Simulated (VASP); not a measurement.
Given:

```
CdSe
1.0
    0.00000     3.03969     3.03969
    3.03969     0.00000     3.03969
    3.03969     3.03969     0.00000
Cd Se
1 1
Direct
  0.00000   0.00000   0.00000
  0.25000   0.25000   0.25000
```

Calculation: PBEsol GGA, VASP's PBE PAW potentials (set 64) (plane waves; VASP 6.6.1). Numerical set-up: 480 eV cut-off, 8×8×8 Γ-centred mesh, Gaussian smearing of 0.050 eV, potentials Cd Se.

Each row applies one change to this cell, which was relaxed at other settings and keeps the small stress of the first row; at a fixed cut-off the stress holds a Pulay part, so it need not integrate to ΔE exactly. Stress is in GPa, positive when the cell is compressed; gaps are those on the k-mesh, and 0.00 means metallic.

```
change                                    ΔE (meV/atom)    σxx    σyy    σzz  largest shear component, with its sign (GPa)  gap (eV)
----------------------------------------  -------------  -----  -----  -----  --------------------------------------------  --------
none                                                0.0   0.37   0.37   0.37                                          0.00      0.49
uniaxial strain of -0.5 % along z                   0.5   0.62   0.62   0.70                                          0.00      0.48
biaxial strain of +0.5 % in the yz plane           -0.2  -0.09  -0.18  -0.18                                          0.00      0.46
uniaxial strain of +4.0 % along y                   6.1  -1.32  -2.13  -1.32                                          0.00      0.36
isotropic strain of +2.0 %                         11.5  -2.41  -2.41  -2.41                                          0.00      0.37
uniaxial strain of +1.0 % along y                  -0.1  -0.09  -0.27  -0.09                                          0.00      0.46
```

Failed runs are left out, and for metals the shear rows, which the mesh's noise covers.

The compound is CdSe in the zinc blende structure, whereas wurtzite is the usual form.
